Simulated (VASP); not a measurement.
# Which magnetic order does CrSiTe3 take?

Is CrSiTe3 a ferromagnet or an antiferromagnet at this level? The start is a computed cell from the Materials Project.

Program: VASP 6.6.1. Level of theory: PBEsol, DFT+U (Cr d 3.5 eV), spin-polarised, from parallel moments; plane waves and PAW (Cr_pv, Si, Te), in the first sound run; inputs show where later runs differ. Results are calculated unless marked as measured.

**1. Starting point**

It takes space group R-3 (No. 148, trigonal). The conventional cell has a = 6.831 Å, b = 6.831 Å, c = 21.773 Å, α = 90.00°, β = 90.00°, γ = 120.00°. Nearest to Cr lie 6 Te at 2.79 to 2.80 Å. Si has 1 Si at 2.27 Å and 3 Te at 2.53 Å nearest. Nearest to Te lie 1 Si at 2.53 Å and 2 Cr at 2.79 to 2.80 Å. Farther neighbours and most contacts between anions are not listed.

**2. Magnetic order, 10 atoms, start order ferro**

Each run starts from other signs of the moments at the same geometry and cutoff; gentle mixing helps it keep them. Any wave vector in a name is a fraction of the reciprocal vectors of the first cell as typed.

Contents of INCAR:

```
SYSTEM = CrSiTe3
PREC = Normal
ENCUT = 350
EDIFF = 1E-06
NELM = 150
ISMEAR = -1
SIGMA = 0.05
LREAL = .FALSE.
ALGO = Normal
GGA = PS
NBANDS = 49
ISPIN = 2
MAGMOM = 3 3 0 0 0 0 0 0 0 0
LDAU = .TRUE.
LDAUTYPE = 2
LDAUL = 2 -1 -1
LDAUU = 3.5 0 0
LDAUJ = 0 0 0
LDAUPRINT = 1
LASPH = .TRUE.
LMAXMIX = 4
LORBIT = 11
LWAVE = .FALSE.
LCHARG = .TRUE.
KPAR = 4
AMIX = 0.2
BMIX = 1E-04
AMIX_MAG = 0.8
BMIX_MAG = 1E-04
```

Contents of POSCAR:

```
CrSiTe3
1.0
    3.4152614328      1.9718021076      7.2576780084
   -3.4152614328      1.9718021076      7.2576780084
    0.0000000000     -3.9436042152      7.2576780084
Cr Si Te
2 2 6
Direct
    0.6661873000      0.6661873000      0.6661873000
    0.3338127000      0.3338127000      0.3338127000
    0.0522024200      0.0522024200      0.0522024200
    0.9477975800      0.9477975800      0.9477975800
    0.7211835100      0.0776504400      0.4397477900
    0.4397477900      0.7211835100      0.0776504400
    0.0776504400      0.4397477900      0.7211835100
    0.9223495600      0.5602522100      0.2788164900
    0.5602522100      0.2788164900      0.9223495600
    0.2788164900      0.9223495600      0.5602522100
```

Contents of KPOINTS:

```
Automatic mesh
0
Gamma
6 6 6
0 0 0
```

Potentials, in the order of the species: Cr_pv, Si and Te (PBE family, release 64).

Launch:

```
mpirun -np 4 vasp_std
```

What it wrote:

```text
[banner, memory and clock lines left out]
running    4 mpi-ranks, on    1 nodes
 distrk:  each k-point on    1 cores,    4 groups
 distr:  one band on    1 cores,    1 groups

 POSCAR found type information on POSCAR CrSiTe
 POSCAR found :  3 types and      10 ions
|                                                                             |
|               ----> ADVICE to this user running VASP <----                  |
|                                                                             |
|     You enforced a specific xc type in the INCAR file but a different       |
|     [... a line on the potential file left out ...]
|     I HOPE YOU KNOW WHAT YOU ARE DOING!                                     |
|                                                                             |

 LDA part: xc-table for (Slater+PW92), standard interpolation
 POSCAR, INCAR and KPOINTS ok, starting setup
 FFT: planning ... GRIDC
 FFT: planning ... GRID_SOFT
 FFT: planning ... GRID
 WAVECAR not read
 entering main loop
       N       E                     dE             d eps       ncg     rms          rms(c)
DAV:   1     0.350004953529E+03    0.35000E+03   -0.24524E+04  9104   0.875E+02
DAV:   2    -0.214831042032E+02   -0.37149E+03   -0.35326E+03  9065   0.224E+02
DAV:   3    -0.495498496233E+02   -0.28067E+02   -0.27483E+02  9797   0.609E+01
DAV:   4    -0.503843157531E+02   -0.83447E+00   -0.83138E+00 10192   0.106E+01
DAV:   5    -0.504096043241E+02   -0.25289E-01   -0.25281E-01 11427   0.177E+00    0.211E+01
DAV:   6    -0.505988908192E+02   -0.18929E+00   -0.17182E+01  9721   0.262E+01    0.176E+01
DAV:   7    -0.499474450013E+02    0.65145E+00   -0.40628E+00  9525   0.157E+01    0.103E+01
DAV:   8    -0.500957933119E+02   -0.14835E+00   -0.79398E-01  9024   0.519E+00    0.669E+00
DAV:   9    -0.500890513177E+02    0.67420E-02   -0.27245E-01  9580   0.209E+00    0.377E+00
DAV:  10    -0.501279155506E+02   -0.38864E-01   -0.13266E-01  9062   0.272E+00    0.165E+00
DAV:  11    -0.501339240852E+02   -0.60085E-02   -0.19066E-02  9389   0.844E-01    0.802E-01
DAV:  12    -0.501343812219E+02   -0.45714E-03   -0.42090E-03 10080   0.421E-01    0.500E-01
DAV:  13    -0.501348284385E+02   -0.44722E-03   -0.16660E-03  9447   0.219E-01    0.242E-01
DAV:  14    -0.501348209670E+02    0.74715E-05   -0.34872E-04  9195   0.146E-01    0.901E-02
DAV:  15    -0.501348275167E+02   -0.65497E-05   -0.94002E-05  9862   0.500E-02    0.482E-02
DAV:  16    -0.501348282943E+02   -0.77762E-06   -0.91297E-06 10166   0.140E-02
   1 F= -.50134828E+02 E0= -.50134450E+02  d E =-.756879E-03  mag=     6.0005
```

Run time: 2.5 min. Hardware: 4 MPI ranks of Intel Xeon 6975P-C (Granite Rapids), shared host; peak memory 2.4 GiB.

Lines that name or quote the potential files are left out of all logs, and their timing lines are given in words.

From OUTCAR (step 2):

```text
ion  position               nearest neighbor table
   1  0.666  0.666  0.666-   7 2.79   5 2.79   6 2.79  10 2.80   8 2.80   9 2.80
   2  0.334  0.334  0.334-   8 2.79  10 2.79   9 2.79   5 2.80   7 2.80   6 2.80
   3  0.052  0.052  0.052-   4 2.27   6 2.53   7 2.53   5 2.53
   4  0.948  0.948  0.948-   3 2.27   9 2.53   8 2.53  10 2.53
   5  0.721  0.078  0.440-   3 2.53   1 2.79   2 2.80
   6  0.440  0.721  0.078-   3 2.53   1 2.79   2 2.80
   7  0.078  0.440  0.721-   3 2.53   1 2.79   2 2.80
   8  0.922  0.560  0.279-   4 2.53   2 2.79   1 2.80
   9  0.560  0.279  0.922-   4 2.53   2 2.79   1 2.80
  10  0.279  0.922  0.560-   4 2.53   2 2.79   1 2.80

  LATTYP: Found a trigonal (rhomboedric) cell.
 ALAT       =     8.2598973528
 COS(alpha) =     0.6580767737

 Subroutine GETGRP returns: Found  6 space group operations
 (whereof  6 operations were pure point group operations)

The static configuration has the point symmetry S_6 .

 Found     40 irreducible k-points:

   k-points           NKPTS =     40   k-points in BZ     NKDIM =     40   number of bands    NBANDS=     49

   dimension x,y,z NGX =    40 NGY =   40 NGZ =   40
   dimension x,y,z NGXF=    80 NGYF=   80 NGZF=   80

   ENCUT  =  350.0 eV  25.72 Ry    5.07 a.u.  12.60 12.60 12.60*2*pi/ulx,y,z

   NELECT =      68.0000    total number of electrons

 k-points in reciprocal lattice and weights: Automatic mesh
   0.00000000  0.00000000  0.00000000       0.005
   0.16666667  0.00000000  0.00000000       0.028
   0.33333333 -0.00000000  0.00000000       0.028
   0.50000000  0.00000000  0.00000000       0.014
   0.16666667  0.16666667  0.00000000       0.028
   0.33333333  0.16666667  0.00000000       0.028
  -0.33333333 -0.00000000 -0.16666667       0.028
   0.50000000  0.16666667  0.00000000       0.028
   0.50000000  0.00000000 -0.16666667       0.028
[...]
-0.33333333  0.50000000  0.33333333       0.028
   0.50000000  0.50000000  0.50000000       0.005

atom =   1  type =  1  l = 2

 onsite density matrix

spin component  1

  0.7874  0.1665 -0.0000  0.0019  0.0000
  0.1665  0.6325  0.0000 -0.0000  0.0019
 -0.0000  0.0000  0.9034 -0.0000  0.0000
  0.0019 -0.0000 -0.0000  0.6325 -0.1665
  0.0000  0.0019  0.0000 -0.1665  0.7874

spin component  2

  0.0522 -0.0552 -0.0000 -0.0005  0.0000
 -0.0552  0.1008 -0.0000  0.0000 -0.0005
 -0.0000 -0.0000  0.0212  0.0000  0.0000
 -0.0005  0.0000  0.0000  0.1008  0.0552
  0.0000 -0.0005  0.0000  0.0552  0.0522

 occupancies and eigenvectors

  o =  0.0162  v =  0.0000  0.0000  0.0000  0.0000  0.0000 -0.0074 -0.0001 -0.0000 -0.5464  0.8375      0.0000  0.0000  0.0000  0.0000  0.0000  0.0000  0.0000  0.0000  0.0000  0.0000
  o =  0.0162  v =  0.0000  0.0000  0.0000  0.0000  0.0000 -0.8375 -0.5464  0.0000  0.0001 -0.0074      0.0000  0.0000  0.0000  0.0000  0.0000  0.0000  0.0000  0.0000  0.0000  0.0000
  o =  0.0212  v =  0.0000  0.0000  0.0000  0.0000  0.0000  0.0000 -0.0000 -1.0000  0.0000 -0.0000      0.0000  0.0000  0.0000  0.0000  0.0000  0.0000  0.0000  0.0000  0.0000  0.0000
  o =  0.1368  v =  0.0000  0.0000  0.0000  0.0000  0.0000  0.0047  0.0000 -0.0000 -0.8376 -0.5463      0.0000  0.0000  0.0000  0.0000  0.0000  0.0000  0.0000  0.0000  0.0000  0.0000
  o =  0.1368  v =  0.0000  0.0000  0.0000  0.0000  0.0000 -0.5463  0.8376 -0.0000  0.0000 -0.0047      0.0000  0.0000  0.0000  0.0000  0.0000  0.0000  0.0000  0.0000  0.0000  0.0000
  o =  0.5264  v = -0.0060  0.0000 -0.0000  0.8432  0.5376  0.0000  0.0000  0.0000  0.0000  0.0000      0.0000  0.0000  0.0000  0.0000  0.0000  0.0000  0.0000  0.0000  0.0000  0.0000
  o =  0.5264  v = -0.5376  0.8432  0.0000 -0.0000 -0.0060  0.0000  0.0000  0.0000  0.0000  0.0000      0.0000  0.0000  0.0000  0.0000  0.0000  0.0000  0.0000  0.0000  0.0000  0.0000
  o =  0.8936  v =  0.0094  0.0000  0.0000  0.5377 -0.8431  0.0000  0.0000  0.0000  0.0000  0.0000      0.0000  0.0000  0.0000  0.0000  0.0000  0.0000  0.0000  0.0000  0.0000  0.0000
  o =  0.8936  v =  0.8431  0.5377 -0.0000 -0.0000  0.0094  0.0000  0.0000  0.0000  0.0000  0.0000      0.0000  0.0000  0.0000  0.0000  0.0000  0.0000  0.0000  0.0000  0.0000  0.0000
  o =  0.9034  v = -0.0000 -0.0000 -1.0000  0.0000 -0.0000  0.0000  0.0000  0.0000  0.0000  0.0000      0.0000  0.0000  0.0000  0.0000  0.0000  0.0000  0.0000  0.0000  0.0000  0.0000

atom =   2  type =  1  l = 2

 onsite density matrix

spin component  1

spin component  2

 occupancies and eigenvectors

  o =  0.0162  v =  0.0000  0.0000  0.0000  0.0000  0.0000 -0.0074 -0.0001 -0.0000 -0.5464  0.8375      0.0000  0.0000  0.0000  0.0000  0.0000  0.0000  0.0000  0.0000  0.0000  0.0000
  o =  0.0162  v =  0.0000  0.0000  0.0000  0.0000  0.0000 -0.8375 -0.5464  0.0000  0.0001 -0.0074      0.0000  0.0000  0.0000  0.0000  0.0000  0.0000  0.0000  0.0000  0.0000  0.0000
  o =  0.0212  v =  0.0000  0.0000  0.0000  0.0000  0.0000  0.0000 -0.0000 -1.0000  0.0000 -0.0000      0.0000  0.0000  0.0000  0.0000  0.0000  0.0000  0.0000  0.0000  0.0000  0.0000
  o =  0.1368  v =  0.0000  0.0000  0.0000  0.0000  0.0000  0.0047  0.0000 -0.0000 -0.8376 -0.5463      0.0000  0.0000  0.0000  0.0000  0.0000  0.0000  0.0000  0.0000  0.0000  0.0000
  o =  0.1368  v =  0.0000  0.0000  0.0000  0.0000  0.0000 -0.5463  0.8376 -0.0000  0.0000 -0.0047      0.0000  0.0000  0.0000  0.0000  0.0000  0.0000  0.0000  0.0000  0.0000  0.0000
  o =  0.5264  v = -0.0060  0.0000 -0.0000  0.8432  0.5376  0.0000  0.0000  0.0000  0.0000  0.0000      0.0000  0.0000  0.0000  0.0000  0.0000  0.0000  0.0000  0.0000  0.0000  0.0000
  o =  0.5264  v = -0.5376  0.8432  0.0000 -0.0000 -0.0060  0.0000  0.0000  0.0000  0.0000  0.0000      0.0000  0.0000  0.0000  0.0000  0.0000  0.0000  0.0000  0.0000  0.0000  0.0000
  o =  0.8936  v = -0.0094 -0.0000 -0.0000 -0.5377  0.8431  0.0000  0.0000  0.0000  0.0000  0.0000      0.0000  0.0000  0.0000  0.0000  0.0000  0.0000  0.0000  0.0000  0.0000  0.0000
  o =  0.8936  v =  0.8431  0.5377 -0.0000 -0.0000  0.0094  0.0000  0.0000  0.0000  0.0000  0.0000      0.0000  0.0000  0.0000  0.0000  0.0000  0.0000  0.0000  0.0000  0.0000  0.0000
  o =  0.9034  v = -0.0000  0.0000  1.0000 -0.0000  0.0000  0.0000  0.0000  0.0000  0.0000  0.0000      0.0000  0.0000  0.0000  0.0000  0.0000  0.0000  0.0000  0.0000  0.0000  0.0000

 average (electrostatic) potential at core
       1 -70.9468       2 -70.9468       3 -84.4292       4 -84.4292       5 -88.8527
       6 -88.8527       7 -88.8527       8 -88.8527       9 -88.8527      10 -88.8527

 E-fermi :   5.1135

 spin component 1
 k-point     1 :       0.0000    0.0000    0.0000
  band No.  band energies     occupation
    ...
     33       3.6869      1.00000
     34       3.6869      1.00000
     35       4.5465      0.99999
     36       4.9222      0.97868
     37       4.9222      0.97868
     38       5.8300      0.00000
     39       5.8300      0.00000
     40       6.4966      0.00000
     41       6.4966      0.00000
     42       7.2894      0.00000
    ...

 k-point     2 :       0.1667    0.0000    0.0000
  band No.  band energies     occupation
    ...
     33       3.5688      1.00000
     34       3.7114      1.00000
     35       4.1971      1.00000
     36       4.5521      0.99999
     37       4.6943      0.99977
     38       5.8679      0.00000
     39       5.8861      0.00000
     40       6.0496      0.00000
     41       6.3857      0.00000
     42       7.6558      0.00000
    ...

 k-point     3 :       0.3333   -0.0000    0.0000
  band No.  band energies     occupation
    ...
     33       3.4403      1.00000
     34       3.6268      1.00000
     35       3.8508      1.00000
     36       4.0676      1.00000
     37       4.5308      0.99999
     38       5.6450      0.00002
     39       5.8987      0.00000
     40       6.0720      0.00000
     41       6.2013      0.00000
     42       7.5342      0.00000
    ...

 k-point     4 :       0.5000    0.0000    0.0000
  band No.  band energies     occupation
    ...
     33       3.5828      1.00000
     34       3.5862      1.00000
     35       3.7876      1.00000
     36       3.7973      1.00000
     37       4.4894      1.00000
     38       5.4889      0.00055
     39       6.0144      0.00000
     40       6.0186      0.00000
     41       6.2200      0.00000
     42       7.2471      0.00000
    ...

 k-point     5 :       0.1667    0.1667    0.0000
  band No.  band energies     occupation
    ...
     33       3.6287      1.00000
     34       3.6860      1.00000
     35       4.1817      1.00000
     36       4.5032      0.99999
     37       4.6862      0.99981
     38       5.7414      0.00000
     39       5.9557      0.00000
     40       6.0805      0.00000
     41       6.3535      0.00000
     42       7.6663      0.00000
    ...

 k-point     6 :       0.3333    0.1667    0.0000
  band No.  band energies     occupation
    ...
     33       3.4385      1.00000
     34       3.5943      1.00000
     35       3.7063      1.00000
     36       4.3422      1.00000
     37       4.4151      1.00000
     38       5.6007      0.00006
     39       5.9080      0.00000
     40       6.0436      0.00000
     41       6.3829      0.00000
     42       7.4077      0.00000
    ...

  Total       -1.1480741     -1.1480741     -0.2709423      0.0000000      0.0000000     -0.0000000
  in kB       -6.2725520     -6.2725520     -1.4803049      0.0000001      0.0000000     -0.0000000
  external PRESSURE =      -4.6751363 kB  Pullay stress =       0.0000000 kB

  energy-cutoff  :      350.00
  volume of cell :      293.25
      direct lattice vectors                 reciprocal lattice vectors
     3.415261433  1.971802108  7.257678008     0.146401677  0.084525047  0.045928372
    -3.415261433  1.971802108  7.257678008    -0.146401677  0.084525047  0.045928372
     0.000000000 -3.943604215  7.257678008     0.000000000 -0.169050095  0.045928372

 POSITION                                       TOTAL-FORCE (eV/Angst)
 -----------------------------------------------------------------------------------
      0.00000      0.00000     14.50492         0.000000     -0.000000     -0.009577
      0.00000      0.00000      7.26812         0.000000      0.000000      0.009577
      0.00000      0.00000      1.13661         0.000000      0.000000      0.032225
      0.00000      0.00000     20.63643         0.000000     -0.000000     -0.032225
      2.19783     -0.15905      8.98923        -0.037891     -0.047082      0.090426
     -0.96118      1.98290      8.98923         0.059719     -0.009274      0.090426
     -1.23666     -1.82386      8.98923        -0.021828      0.056355      0.090426
      1.23666      1.82386     12.78381         0.021828     -0.056355     -0.090426
      0.96118     -1.98290     12.78381        -0.059719      0.009274     -0.090426
     -2.19783      0.15905     12.78381         0.037891      0.047082     -0.090426
 -----------------------------------------------------------------------------------
    total drift:                               -0.000000     -0.000000      0.000000

  FREE ENERGIE OF THE ION-ELECTRON SYSTEM (eV)
  ---------------------------------------------------
  free  energy   TOTEN  =       -50.1348282943 eV

  energy  without entropy=      -50.1340714154  energy(sigma->0) =      -50.13444985

 total charge
# of ion       s       p       d       tot
------------------------------------------
    1        0.252   6.214   4.049  10.515
    2        0.252   6.214   4.049  10.515
    3        0.775   0.855   0.000   1.630
    4        0.775   0.855   0.000   1.630
    5        1.382   1.990   0.035   3.407
    6        1.382   1.990   0.035   3.407
    7        1.382   1.990   0.035   3.407
    8        1.382   1.990   0.035   3.407
    9        1.382   1.990   0.035   3.407
   10        1.382   1.990   0.035   3.407
--------------------------------------------------
tot         10.346  26.079   8.308  44.732

 magnetization (x)
# of ion       s       p       d       tot
------------------------------------------
    1        0.039   0.040   3.404   3.484
    2        0.039   0.040   3.404   3.484
    3        0.000   0.016   0.000   0.017
    4        0.000   0.016   0.000   0.017
    5       -0.004  -0.155   0.004  -0.155
    6       -0.004  -0.155   0.004  -0.155
    7       -0.004  -0.155   0.004  -0.155
    8       -0.004  -0.155   0.004  -0.155
    9       -0.004  -0.155   0.004  -0.155
   10       -0.004  -0.155   0.004  -0.155
--------------------------------------------------
tot          0.053  -0.814   6.830   6.069

[... 6 further parts left out ...]
```

The magnetic state follows from one typed start and may not be the lowest. The gap is read on the k-mesh alone, so it is an upper bound where the band edges lie off the mesh. The PAW data sets were made with PBE, which is usual practice but a small mismatch for other functionals.

Numbers from this step:

- electronic cycles: 16
- electrons: 68
- free energy (TOTEN): -50.1348 eV
- energy at zero smearing: -50.1344 eV
- Fermi energy: 5.114 eV
- moment of the cell, from the last line of the log: 6.000 μB
- metallic: no
- gap on the k-mesh: 0.3946 eV
- least direct gap on the k-mesh: 0.6565 eV

Spin moment in the PAW sphere by atom:

```csv
atom,spin moment in the PAW sphere (μB)
Cr1,3.48
Cr2,3.48
Si3,0.02
Si4,0.02
Te5,-0.15
Te6,-0.15
Te7,-0.15
Te8,-0.15
Te9,-0.15
Te10,-0.15
```

Force by atom:

| atom | x (eV/Å) | y (eV/Å) | z (eV/Å) | size |
| --- | --- | --- | --- | --- |
| Cr1 | 0.000 | 0.000 | -0.010 | 0.010 |
| Cr2 | 0.000 | 0.000 | 0.010 | 0.010 |
| Si3 | 0.000 | 0.000 | 0.032 | 0.032 |
| Si4 | 0.000 | 0.000 | -0.032 | 0.032 |
| Te5 | -0.038 | -0.047 | 0.090 | 0.109 |
| Te6 | 0.060 | -0.009 | 0.090 | 0.109 |
| Te7 | -0.022 | 0.056 | 0.090 | 0.109 |
| Te8 | 0.022 | -0.056 | -0.090 | 0.109 |
| Te9 | -0.060 | 0.009 | -0.090 | 0.109 |
| Te10 | 0.038 | 0.047 | -0.090 | 0.109 |

Spin density in the ac plane of the conventional cell at fractional y = 0.000, with atoms of Cr and Si and Te within 0.2 Å of it.

Values in e/Å³, 13 rows by 16 columns, each cell a mean:
```
0.0 0.0 0.0 0.0 0.0 0.0 0.0 0.0 0.0 0.0 0.0 0.0 0.0 0.0 0.0 0.0
0.0 0.0 0.0 0.0 0.0 0.0 0.0 0.0 0.0 0.0 0.0 0.0 0.0 0.0 0.0 0.0
0.0 0.0 0.0 0.0 0.0 0.0 0.0 0.0 0.0 0.0 0.0 0.0 0.0 0.0 0.0 0.0
0.2 0.1 0.0 0.0 0.0 0.0 0.0 0.0 0.0 0.0 0.0 0.0 0.0 0.0 0.0 0.2
2.0 0.7 0.1 0.0 0.0 0.0 0.0 0.0 0.0 0.0 0.0 0.0 0.0 0.1 0.4 1.5
0.0 0.0 0.0 0.0 0.0 0.0 0.0 0.0 0.0 0.0 0.0 0.0 0.0 0.0 0.0 0.0
0.0 0.0 0.0 0.0 0.0 0.0 0.0 0.0 0.0 0.0 0.0 0.0 0.0 0.0 0.0 0.0
0.0 0.0 0.0 0.0 0.0 0.0 0.0 0.0 0.0 0.0 0.0 0.0 0.0 0.0 0.0 0.0
2.1 0.7 0.1 0.0 0.0 0.0 0.0 0.0 0.0 0.0 0.0 0.0 0.0 0.1 0.4 1.6
0.1 0.0 0.0 0.0 0.0 0.0 0.0 0.0 0.0 0.0 0.0 0.0 0.0 0.0 0.0 0.1
0.0 0.0 0.0 0.0 0.0 0.0 0.0 0.0 0.0 0.0 0.0 0.0 0.0 0.0 0.0 0.0
0.0 0.0 0.0 0.0 0.0 0.0 0.0 0.0 0.0 0.0 0.0 0.0 0.0 0.0 0.0 0.0
0.0 0.0 0.0 0.0 0.0 0.0 0.0 0.0 0.0 0.0 0.0 0.0 0.0 0.0 0.0 0.0
```
Columns run along a (6.8 Å), rows up along c (21.8 Å), edges of the conventional cell, whose origin can differ from the input's. Atoms in or near the plane, at fractional coordinates: Cr at (0.00, 0.33), Cr at (0.00, 0.67), Si at (0.00, 0.95), Si at (0.00, 0.05), Te at (0.31, 0.25), Te at (0.34, 0.59), Te at (0.36, 0.92), Te at (0.64, 0.08), Te at (0.66, 0.41), Te at (0.69, 0.75).

(Part 1 of 3 ends here.)

[Lines on the potential files, build, host, timing and source positions are cut from VASP's logs without a mark.]

[Logs are printed without paths, hosts, clocks, repeated set-up lines and the standing remarks that a program may print on its own settings, such as how far it seeks lower states.]

[Hosts, paths, dates, database ids (printed as entryN), source tags and the programs' standing remarks are cut or masked in the printed files.]

[Runs that stopped without an error message from VASP are left out.]

[In band tables of VASP the shares of atoms and orbitals are scaled to a sum of 1 inside the atoms' spheres.]
